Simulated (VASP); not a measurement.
VASP runs on GeO$_{2}$ (space group P4_2/mnm) share one base input (PBE GGA, plane waves, VASP's PBE PAW potentials (set 64)) and change the settings named in each case.

**INCAR**
```
ISMEAR  =  -1   # Fermi-Dirac
NELM  =  100   # most electronic steps
ISIF  =  2   # forces and stress, cell fixed
LMAXMIX  =  4   # l cut-off of mixed one-centre charges
ALGO  =  Normal
ENCUT  =  400
LCHARG  =  F
SIGMA  =  0.05   # width (eV)
EDIFF  =  1E-6
SYSTEM  =  GeO2
LWAVE  =  F
LASPH  =  T   # aspherical one-centre terms
GGA  =  PE   # PBE
LREAL  =  F   # projection in real space or not
PREC  =  Accurate
```

### POSCAR
```
GeO2
1
    4.3894750000     0.0000000000     0.0000000000
    0.0000000000     4.3894750000     0.0000000000
    0.0000000000     0.0000000000     2.8615520000
Ge O
2 4
Direct
  0.5000000000   0.5000000000   0.5000000000
  0.0000000000   0.0000000000   0.0000000000
  0.6942300000   0.6942300000   0.0000000000
  0.3057700000   0.3057700000   0.0000000000
  0.8057700000   0.1942300000   0.5000000000
  0.1942300000   0.8057700000   0.5000000000
```

### KPOINTS
```
Automatic
0
Gamma
  7 7 10
```

POTCAR, in this order: Ge_d O (PBE.64 set). Program: vasp_std.

```tsv
change	E(σ→0) (eV/atom)	pressure (GPa)	largest force (eV/Å)
base run	-6.4027	7.31	0.110
GGA = PS	-6.8673	-0.91	0.040
GGA_COMPAT = .FALSE., LNONCOLLINEAR = .TRUE., LSORBIT = .TRUE., MAGMOM = 0.0 0.0 0.0 0.0 0.0 0.0 0.0 0.0 0.0 0.0 0.0 0.0 0.0 0.0 0.0 0.0 0.0 0.0, program vasp_ncl	-6.4048	7.21	0.110
KPOINTS 4×4×5 Γ-centred mesh	-6.4018	7.25	0.109
```
 Energies of different potentials or functionals have different zeros.  At 400 eV the pressure can carry a Pulay error.

Left out are runs that ran out of time, are held back, or changed the cell or the kind of run, fixed moments of cells without a moment, rows past the twelfth, gaps on odd meshes, pressures of charged cells and columns that move by less than the noise.

The structure comes from a computed database's GeO2 entry; how it stands against other phases isn't given here. The cell was not relaxed at this level, forces remain on its atoms, its lattice was scaled by up to 2.5 %.
